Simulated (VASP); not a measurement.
These are LDA (Ceperley-Alder, Perdew-Zunger), VASP's LDA PAW potentials (set 64) (plane waves; VASP 6.6.1) values and carry that method's errors.

VASP input:

File POSCAR:
```
Mg3Sb2
1.0
  2.2513947896  -3.8995303163   0.0000000000
  2.2513947896   3.8995303163   0.0000000000
  0.0000000000   0.0000000000   7.1036888799
Mg Sb
3 2
Cartesian
  4.5027895792   0.0000000000   0.0000000000
  2.2513947896   1.2998460385   4.4942483700
  2.2513947896  -1.2998460385   2.6094405099
  2.2513947896   1.2998460385   1.5921731328
  2.2513947896  -1.2998460385   5.5115157471
```

**KPOINTS**
```
Automatic mesh
0
Gamma
6 6 4
0 0 0
```

INCAR:
```
# general
SYSTEM =Mg3Sb2
PREC   =Accurate
ENCUT  =400
LREAL  =.FALSE.   # projection in real space or not
LASPH  =.TRUE.   # aspherical one-centre terms

# electronic loop
EDIFF  =1E-7   # SCF stop (eV)
NELM   =100   # most electronic steps
ALGO   =Normal
LMAXMIX=4   # l cut-off of mixed one-centre charges

# smearing
ISMEAR =-5

# ions
ISIF   =2   # forces and stress, cell fixed

# output
LWAVE  =.FALSE.
LCHARG =.TRUE.
LORBIT =11   # lm-projected
NEDOS  =601

# other
LEFG   =.TRUE.
```

POTCAR, in this order: Mg Sb (LDA.64 set). Program: vasp_std.

Output of the run:

File OUTCAR:
```
 ion  position               nearest neighbor table
   1  0.000  0.000  0.000-   4 3.05   5 3.05   5 3.05   4 3.05   5 3.05   4 3.05
   2  0.333  0.667  0.633-   5 2.79   5 2.79   5 2.79   4 2.90   3 3.21   3 3.21   3 3.21
   3  0.667  0.333  0.367-   4 2.79   4 2.79   4 2.79   5 2.90   2 3.21   2 3.21   2 3.21
   4  0.333  0.667  0.224-   3 2.79   3 2.79   3 2.79   2 2.90   1 3.05   1 3.05   1 3.05
   5  0.667  0.333  0.776-   2 2.79   2 2.79   2 2.79   3 2.90   1 3.05   1 3.05   1 3.05
  LATTYP: Found a hexagonal cell.
 ALAT       =     4.5027897115
 C/A-ratio  =     1.5776195059
 Subroutine PRICEL returns:
 Original cell was already a primitive cell.
 Subroutine GETGRP returns: Found 12 space group operations
The static configuration has the point symmetry D_3d.
The dynamic configuration has the point symmetry D_3d.
 Subroutine INISYM returns: Found 12 space group operations
 Subroutine IBZKPT returns following result:
 Found     24 irreducible k-points:

 Following reciprocal coordinates:
            Coordinates               Weight
  0.000000  0.000000  0.000000      1.000000
  0.166667 -0.000000  0.000000      6.000000
  0.333333 -0.000000  0.000000      6.000000
  0.500000 -0.000000  0.000000      3.000000
  0.166667  0.166667  0.000000      6.000000
...
```

**OSZICAR**
```
       N       E                     dE             d eps       ncg     rms          rms(c)
DAV:   1     0.428937092468E+02    0.42894E+02   -0.45658E+03   576   0.821E+02
DAV:   2    -0.140928678940E+02   -0.56987E+02   -0.52695E+02   744   0.126E+02
DAV:   3    -0.177108836314E+02   -0.36180E+01   -0.35722E+01   724   0.358E+01
DAV:   4    -0.177717537569E+02   -0.60870E-01   -0.60806E-01   668   0.517E+00
DAV:   5    -0.177727273323E+02   -0.97358E-03   -0.97350E-03   712   0.781E-01    0.471E+00
DAV:   6    -0.172102124506E+02    0.56251E+00   -0.76587E-01   612   0.404E+00    0.283E+00
DAV:   7    -0.170857551235E+02    0.12446E+00   -0.47194E-01   696   0.324E+00    0.104E+00
DAV:   8    -0.170805260934E+02    0.52290E-02   -0.22803E-02   640   0.946E-01    0.477E-02
DAV:   9    -0.170804768622E+02    0.49231E-04   -0.65438E-04   688   0.190E-01    0.306E-02
DAV:  10    -0.170804819170E+02   -0.50547E-05   -0.49131E-05   656   0.467E-02    0.102E-02
DAV:  11    -0.170804835205E+02   -0.16035E-05   -0.70957E-06   676   0.158E-02    0.402E-03
DAV:  12    -0.170804831752E+02    0.34524E-06   -0.19958E-06   656   0.759E-03    0.131E-03
DAV:  13    -0.170804831884E+02   -0.13124E-07   -0.89317E-08   456   0.212E-03
   1 F= -.17080483E+02 E0= -.17080483E+02  d E =0.000000E+00
```

**OUTCAR**
```
------------------------ aborting loop because EDIFF is reached ----------------------------------------
  FORCE on cell =-STRESS in cart. coord.  units (eV):
  Direction    XX          YY          ZZ          XY          YZ          ZX
  --------------------------------------------------------------------------------------
  Total       -0.0250753     -0.0250753     -0.0224405      0.0000000      0.0000000      0.0000000
  in kB       -0.3220908     -0.3220908     -0.2882476      0.0000000      0.0000000      0.0000000
  external PRESSURE =      -0.3108097 kB  Pullay stress =       0.0000000 kB
  volume of cell :      124.73
      direct lattice vectors                 reciprocal lattice vectors
     2.251394790 -3.899530316  0.000000000     0.222084551 -0.128220570  0.000000000
     2.251394790  3.899530316  0.000000000     0.222084551  0.128220570  0.000000000
     0.000000000  0.000000000  7.103688880     0.000000000  0.000000000  0.140771931
 POSITION                                       TOTAL-FORCE (eV/Angst)
 -----------------------------------------------------------------------------------
      0.00000      0.00000      0.00000         0.000000     -0.000000      0.000000
      2.25139      1.29985      4.49425         0.000000     -0.000000     -0.008654
      2.25139     -1.29985      2.60944         0.000000     -0.000000      0.008654
      2.25139      1.29985      1.59217        -0.000000      0.000000     -0.002821
      2.25139     -1.29985      5.51152        -0.000000     -0.000000      0.002821
 -----------------------------------------------------------------------------------
    total drift:                                0.000000     -0.000000      0.000000
  FREE ENERGIE OF THE ION-ELECTRON SYSTEM (eV)
  ---------------------------------------------------
  free  energy   TOTEN  =       -17.0804831884 eV

  energy  without entropy=      -17.0804831884  energy(sigma->0) =      -17.08048319

 total charge

# of ion       s       p       d       tot
------------------------------------------
    1        0.159   0.111   0.022   0.292
    2        0.193   0.147   0.025   0.365
    3        0.193   0.147   0.025   0.365
    4        1.129   1.454   0.014   2.597
    5        1.129   1.454   0.014   2.597
--------------------------------------------------
tot          2.803   3.312   0.101   6.216

 Electric field gradients after diagonalization (V/A^2)
 (convention: |V_zz| > |V_xx| > |V_yy|)
----------------------------------------------------------------------
 ion       V_xx      V_yy      V_zz     asymmetry (V_yy - V_xx)/ V_zz
----------------------------------------------------------------------
   1      -0.852    -0.852     1.705       0.000
   2      -0.632    -0.632     1.265       0.000
   3      -0.632    -0.632     1.265       0.000
   4     -20.348   -20.347    40.695       0.000
   5     -20.348   -20.347    40.695       0.000
```
(Selected blocks of OUTCAR.)

The compound is Mg3Sb2 in the a-la2o3 structure. It was relaxed first.
